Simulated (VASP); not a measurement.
# Al16TeP15 (a cell with a defect) in VASP: single point with LDA

Aim: the single point of Al16TeP15 (a cell with a defect) with LDA.

Program: VASP 6.6.1. These are calculated values, not measurements. Logs are shortened: lines on timing, memory, paths and dates and some standing lists are left out, and cuts for length are marked.

**1. The cell of the first run**

The cell holds a defect, 32 atoms: a = 9.441 Å, b = 9.441 Å, c = 9.441 Å, α = 109.47°, β = 109.47°, γ = 109.47°.

**2. Single point, LDA**

INCAR reads:

```
SYSTEM = Al16TeP15
PREC     = Accurate       ! precision mode
ENCUT    = 400            ! plane-wave cutoff, eV
EDIFF    = 1E-6           ! SCF threshold, eV
ISMEAR   = 0              ! smearing method
SIGMA    = 0.01           ! smearing width, eV
LREAL    = Auto         
LASPH    = .True.         ! aspherical terms in the spheres
NELM     = 120            ! most SCF steps
ALGO     = Normal         ! electronic algorithm
ISIF     = 2              ! what is computed and relaxed
LWAVE    = .False.        ! write WAVECAR
LCHARG   = .True.         ! write CHGCAR
GGA      = CA             ! functional
LELF     = .True.         ! ELF
LVHAR    = .True.       
NBANDS   = 86             ! bands
NELECT   = 128.0        
GGA_COMPAT= .False.      
LUSENCCL = .False.
```

KPOINTS reads:

```
Automatic mesh
0
Gamma
  2 2 2
  0 0 0
```

POSCAR reads:

```
Al16TeP15
1.0
   -5.4510000000      5.4510000000     -5.4510000000
    5.4510000000      5.4510000000      5.4510000000
    5.4510000000     -5.4510000000     -5.4510000000
Al Te P
16 1 15
Direct
    0.0000000000     -0.0280693387      0.0000000000
    0.2780693387      0.5280693387      0.2780693387
    0.5006784087      0.0031483243      0.5006784087
    0.7475300844      0.4968516757      0.7475300844
    0.7219306613      0.2500000000      0.0000000000
    0.0000000000      0.7493215913      0.2524699156
    0.2524699156      0.2500000000      0.4993215913
    0.5006784087      0.7506784087      0.7531483243
    0.4993215913      0.5024699156      0.0000000000
    0.7475300844     -0.0024699156      0.2468516757
    0.0000000000      0.5024699156      0.4993215913
    0.2468516757     -0.0024699156      0.7475300844
    0.2524699156      0.7493215913      0.0000000000
    0.4993215913      0.2500000000      0.2524699156
    0.7531483243      0.7506784087      0.5006784087
    0.0000000000      0.2500000000      0.7219306613
    0.0000000000      0.2500000000      0.0000000000
    0.2512645444      0.7552971014      0.2512645444
    0.5000000000      0.2500000000      0.5000000000
    0.7459674430      0.7447028986      0.7459674430
    0.7487354556      0.5040325570      0.0000000000
    0.0000000000     -0.0012645444      0.2540325570
    0.2512645444      0.5012645444      0.5052971014
    0.4947028986     -0.0040325570      0.7459674430
    0.5000000000      0.7500000000      0.0000000000
    0.7487354556      0.2500000000      0.2540325570
    0.0000000000      0.7500000000      0.5000000000
    0.2540325570      0.2500000000      0.7487354556
    0.2540325570     -0.0012645444      0.0000000000
    0.5052971014      0.5012645444      0.2512645444
    0.7459674430     -0.0040325570      0.4947028986
    0.0000000000      0.5040325570      0.7487354556
```

Potentials or basis: VASP PAW LDA potentials, release 64 (Al, Te, P).

Started as:

```sh
$ cat potpaw_LDA.64/Al/POTCAR potpaw_LDA.64/Te/POTCAR potpaw_LDA.64/P/POTCAR > POTCAR
$ mpirun -np 1 vasp_std > vasp.out
```

OUTCAR:

```text
SYSTEM = Al16TeP15
   PREC = Accurate
   ENCUT = 400
   EDIFF = 1E-6
   ISMEAR = 0
   LREAL = Auto
   LASPH = .True.
   NELM = 120
   ISIF = 2
   GGA = CA
   NELECT = 128.0

 ion  position               nearest neighbor table
   1  0.000  0.972  0.000-  20 2.33  22 2.33  29 2.33  17 2.63
   2  0.278  0.528  0.278-  18 2.33  23 2.33  30 2.33  17 2.63
   3  0.501  0.003  0.501-  19 2.33  18 2.35  24 2.36  31 2.36
   4  0.748  0.497  0.748-  19 2.33  20 2.35  21 2.36  32 2.36
   5  0.722  0.250  0.000-  24 2.33  21 2.33  26 2.33  17 2.63
   6  0.000  0.749  0.252-  27 2.33  22 2.35  21 2.36  18 2.36
[... 24 lines left out ...]
  31  0.746  0.996  0.495-  16 2.33  10 2.35  15 2.36   3 2.36
  32  0.000  0.504  0.749-  16 2.33  11 2.35  13 2.36   4 2.36

  LATTYP: Found a body centered cubic cell.
 ALAT       =    10.9020000000

  Lattice vectors:

 A1 = (  -5.4510000000,   5.4510000000,  -5.4510000000)
 A2 = (   5.4510000000,   5.4510000000,   5.4510000000)
 A3 = (   5.4510000000,  -5.4510000000,  -5.4510000000)

Analysis of symmetry for initial positions (statically):
=====================================================================
 Subroutine PRICEL returns:
 Original cell was already a primitive cell.

 Routine SETGRP: Setting up the symmetry group for a
 body centered cubic supercell.

 Subroutine GETGRP returns: Found 24 space group operations
 (whereof  6 operations were pure point group operations)
 out of a pool of 48 trial point group operations.

The static configuration has the point symmetry C_3v.
 The point group associated with its full space group is T_d .

Analysis of symmetry for dynamics (positions and initial velocities):
=====================================================================
 Subroutine PRICEL returns:
 Original cell was already a primitive cell.

 Routine SETGRP: Setting up the symmetry group for a
 body centered cubic supercell.

 Subroutine GETGRP returns: Found 24 space group operations
 (whereof  6 operations were pure point group operations)
 out of a pool of 48 trial point group operations.

The dynamic configuration has the point symmetry C_3v.
 The point group associated with its full space group is T_d .

 Subroutine INISYM returns: Found 24 space group operations
 (whereof  6 operations are pure point group operations),
 and found     1 'primitive' translations

----------------------------------------------------------------------------------------

                                     Primitive cell

  volume of cell :     647.8710

  direct lattice vectors                    reciprocal lattice vectors
    -5.451000000  5.451000000 -5.451000000     0.000000000  0.091726289 -0.091726289
     5.451000000  5.451000000  5.451000000     0.091726289  0.091726289  0.000000000
     5.451000000 -5.451000000 -5.451000000     0.091726289  0.000000000 -0.091726289

  length of vectors
     9.441408952  9.441408952  9.441408952     0.129720562  0.129720562  0.129720562

  position of ions in fractional coordinates (direct lattice)
     0.000000000  0.971930661  0.000000000
     0.278069339  0.528069339  0.278069339
     0.500678409  0.003148324  0.500678409
     0.747530084  0.496851676  0.747530084
     0.721930661  0.250000000  0.000000000
     0.000000000  0.749321591  0.252469916
[... 24 lines left out ...]
     0.745967443  0.995967443  0.494702899
     0.000000000  0.504032557  0.748735456

  ion indices of the primitive-cell ions
   primitive index   ion index
                 1           1
                 2           2
                 3           3
                 4           4
                 5           5
                 6           6
[... 24 lines left out ...]
                31          31
                32          32

----------------------------------------------------------------------------------------

 KPOINTS: Automatic mesh

Automatic generation of k-mesh.
 Grid dimensions read from file:
 generate k-points for:    2    2    2

 Generating k-lattice:

  Cartesian coordinates                     Fractional coordinates (reciprocal lattice)
     0.000000000  0.045863144 -0.045863144     0.500000000  0.000000000  0.000000000
     0.045863144  0.045863144  0.000000000     0.000000000  0.500000000  0.000000000
     0.045863144  0.000000000 -0.045863144     0.000000000  0.000000000  0.500000000

  Length of vectors
     0.064860281  0.064860281  0.064860281

  Shift w.r.t. Gamma in fractional coordinates (k-lattice)
     0.000000000  0.000000000  0.000000000

 Subroutine IBZKPT returns following result:
 ===========================================

 Found      3 irreducible k-points:

 Following reciprocal coordinates:
            Coordinates               Weight
  0.000000  0.000000  0.000000      1.000000
  0.500000  0.000000  0.000000      6.000000
  0.500000  0.500000  0.500000      1.000000
   k-points           NKPTS =      3   k-points in BZ     NKDIM =      3   number of bands    NBANDS=     86
   number of dos      NEDOS =    301   number of ions     NIONS =     32
   total plane-waves  NPLWV = 262144
   dimension x,y,z NGX =    64 NGY =   64 NGZ =   64
   dimension x,y,z NGXF=   128 NGYF=  128 NGZF=  128
   ions per type =              16   1  15
   NGX,Y,Z   is equivalent  to a cutoff of  11.27, 11.27, 11.27 a.u.
   NGXF,Y,Z  is equivalent  to a cutoff of  22.54, 22.54, 22.54 a.u.
 SYSTEM =  Al16TeP15
   PREC   = accura    normal or accurate (medium, high low for compatibility)
   ISTART =      0    job   : 0-new  1-cont  2-samecut
   ICHARG =      2    charge: 1-file 2-atom 10-const
   ISPIN  =      1    spin polarized calculation?
   LNONCOLLINEAR =      F non collinear calculations
   LSORBIT =      F    spin-orbit coupling
   LASPH  =      T    aspherical Exc in radial PAW
   ENCUT  =  400.0 eV  29.40 Ry    5.42 a.u.  15.40 15.40 15.40*2*pi/ulx,y,z
   NELM   =    120;   NELMIN=  2; NELMDL= -5     # of ELM steps
   EDIFF  = 0.1E-05   stopping-criterion for ELM
   LREAL  =      T    real-space projection
   EDIFFG = 0.1E-04   stopping-criterion for IOM
   NSW    =      0    number of steps for IOM
   IBRION =     -1    ionic relax: 0-MD 1-quasi-New 2-CG
   NFREE  =      0    steps in history (QN), initial steepest desc. (CG)
   ISIF   =      2    stress and relaxation
   ISYM   =      2    0-nonsym 1-usesym 2-fastsym
   POTIM  = 0.5000    time-step for ionic-motion
   TEBEG  =    0.0;   TEEND  =   0.0 temperature during run
   PSTRESS=    0.0 pullay stress
   NELECT =     128.0000    total number of electrons
   NUPDOWN=      -1.0000    fix difference up-down
   EMIN   =  10.00;   EMAX   =-10.00  energy-range for DOS
   EFERMI =   0.00;   METHOD = LEGACY
   ISMEAR =     0;   SIGMA  =   0.01  broadening in eV -4-tet -1-fermi 0-gaus
   EFERMI_NEDOS =   21; number of points for ismear=-14 and -15
   IALGO  =     38    algorithm
   IMIX   =      4    mixing-type and parameters
     AMIX     =   0.40;   BMIX     =  1.00
     AMIX_MAG =   1.60;   BMIX_MAG =  1.00
  volume/ion in A,a.u.               =      20.25       136.63
  Fermi-wavevector in a.u.,A,eV,Ry     =   0.953488  1.801831 12.369596  0.909140
  Thomas-Fermi vector in A             =   2.082148
   LORBIT       =      0    0 simple, 1 ext, 2 COOP (PROOUT), +10 PAW based schemes
   GGA     = CA    functional components
   LHFCALC =     F    Hartree Fock is set to
   AEXX    =    0.0000 exact exchange contribution
   IVDW    =     0    specifies the selected vdW correction
   LEPSILON=     F    determine dielectric tensor
   LRPA    =     F    only Hartree local field effects (RPA)
 non-spin polarized calculation
 Gauss-broadening in eV      SIGMA  =   0.01
  energy-cutoff  :      400.00
  volume of cell :      647.87
 maximum number of plane-waves:     11849
 NGX is ok and might be reduce to    64
   NGX = 31   NGY = 31   NGZ = 31

 number of electron     128.0000005 magnetization

 Free energy of the ion-electron system (eV)
  ---------------------------------------------------
  ext. energy  EPLUGINS =         0.00000000
  ---------------------------------------------------
  free energy    TOTEN  =      -185.45677033 eV

  energy without entropy =     -185.45677033  energy(sigma->0) =     -185.45677033

 E-fermi :   4.7712     XC(G=0):  -9.5008

 val. band max:        4.6902243521   @ k =   0.0000   0.0000   0.0000
 cond. band min:       5.8873166609   @ k =   0.0000   0.0000   0.0000
 fundamental gap:      1.1970923088
 Fermi energy:         4.7712286353

 k-point     1 :       0.0000    0.0000    0.0000
  band No.  band energies     occupation
      1      -7.0723      2.00000
      2      -6.2499      2.00000
      3      -5.2972      2.00000
      4      -5.2972      2.00000
      5      -5.2972      2.00000
      6      -5.2968      2.00000
[... 68 lines left out ...]
     75       8.3031      0.00000
     76       8.3031      0.00000

 k-point     2 :       0.5000    0.0000    0.0000
  band No.  band energies     occupation
      1      -6.8505      2.00000
      2      -6.4131      2.00000
      3      -6.0441      2.00000
      4      -5.6364      2.00000
      5      -5.6141      2.00000
      6      -5.6007      2.00000
[... 68 lines left out ...]
     75       8.4266      0.00000
     76       8.4498      0.00000

 k-point     3 :       0.5000    0.5000    0.5000
  band No.  band energies     occupation
      1      -6.7561      2.00000
      2      -5.9784      2.00000
      3      -5.9784      2.00000
      4      -5.9784      2.00000
      5      -5.9668      2.00000
      6      -5.9668      2.00000
[... 68 lines left out ...]
     75       8.5692      0.00000
     76       8.5692      0.00000
 [bands above 76 left out]

------------------------ aborting loop because EDIFF is reached ----------------------------------------

  FORCE on cell =-STRESS in cart. coord.  units (eV):
  Direction    XX          YY          ZZ          XY          YZ          ZX
  --------------------------------------------------------------------------------------
  -------------------------------------------------------------------------------------
  Total       -5.1547446     -5.1547446     -5.1547446      0.0000000      0.0000000      0.0000000
  in kB      -12.7476225    -12.7476225    -12.7476225      0.0000000      0.0000000      0.0000000
  external PRESSURE =     -12.7476225 kB  Pullay stress =       0.0000000 kB

 VOLUME and BASIS-vectors are now :
 -----------------------------------------------------------------------------
  energy-cutoff  :      400.00
  volume of cell :      647.87
      direct lattice vectors                 reciprocal lattice vectors
    -5.451000000  5.451000000 -5.451000000     0.000000000  0.091726289 -0.091726289
     5.451000000  5.451000000  5.451000000     0.091726289  0.091726289  0.000000000
     5.451000000 -5.451000000 -5.451000000     0.091726289  0.000000000 -0.091726289

 POSITION                                       TOTAL-FORCE (eV/Angst)
 -----------------------------------------------------------------------------------
      5.29799      5.29799      5.29799        -0.009297     -0.009297     -0.009297
      2.87851      2.87851     -0.15301         0.009297      0.009297     -0.009297
      0.01716      0.01716     -5.44123        -0.002987     -0.002987     -0.001410
      2.70834      2.70834     -5.44123         0.002987      0.002987     -0.001410
     -2.57249      5.29799     -2.57249         0.009297     -0.009297      0.009297
      5.46077      2.70834      2.70834        -0.001410      0.002987      0.002987
[... 24 lines left out ...]
      4.05938      6.79866     -1.33388        -0.001171     -0.000918      0.001171
      6.82884     -1.33388     -1.33388         0.000918      0.001171      0.001171
 -----------------------------------------------------------------------------------
    total drift:                                0.000002      0.000005     -0.000002

  FREE ENERGIE OF THE ION-ELECTRON SYSTEM (eV)
  ---------------------------------------------------
  free  energy   TOTEN  =      -185.4567703275 eV

  energy  without entropy=     -185.4567703275  energy(sigma->0) =     -185.45677033
```

Run time: 28 s. Hardware: 1 × NVIDIA H100 80GB with 1 thread of AMD EPYC 7R13 (Zen 3), shared host; peak memory 1.5 GiB.

What came out:

| Property | Result |
| --- | --- |
| Free energy | -185.4568 eV |
| Largest force | 0.016 eV/Å |

Forces on the atoms (eV/Å):
```
Al  -0.009 -0.009 -0.009
Al   0.009  0.009 -0.009
Al  -0.003 -0.003 -0.001
Al   0.003  0.003 -0.001
Al   0.009 -0.009  0.009
Al  -0.001  0.003  0.003
Al   0.003 -0.003  0.001
Al  -0.003  0.001  0.003
Al  -0.003 -0.001 -0.003
Al   0.003  0.001 -0.003
Al  -0.001 -0.003 -0.003
Al   0.001  0.003 -0.003
Al   0.003 -0.001  0.003
Al  -0.003  0.003  0.001
Al   0.001 -0.003  0.003
Al  -0.009  0.009  0.009
Te   0.000  0.000  0.000
P    0.001  0.001  0.001
P    0.000  0.000  0.000
P   -0.001 -0.001  0.001
P    0.001  0.001  0.001
P    0.001 -0.001 -0.001
P    0.001 -0.001 -0.001
P   -0.001 -0.001  0.001
P    0.000  0.000  0.000
P    0.001 -0.001 -0.001
P    0.000  0.000  0.000
P   -0.001  0.001 -0.001
P   -0.001  0.001 -0.001
P   -0.001  0.001 -0.001
P   -0.001 -0.001  0.001
P    0.001  0.001  0.001
```

Levels at points of the mesh, in eV from the Fermi level:
```tsv
k point	band 61	band 62	band 63	band 64	band 65	band 66	band 67	band 68
(0.00, 0.00, 0.00)	-0.87	-0.08	-0.08	-0.08	1.12	1.46	1.46	2.23
(0.50, 0.00, 0.00)	-1.11	-1.06	-0.24	-0.21	2.16	2.20	2.73	2.73
(0.50, 0.50, 0.50)	-0.83	-0.81	-0.81	-0.81	2.57	2.57	2.57	2.64
```

Caveat: the cell carries a net charge on a neutralising background, which shifts energy and pressure; the cell is charged against a uniform background, so pressure and absolute levels hang on convention; spin-orbit coupling is left out, which moves the levels of the heavy elements.
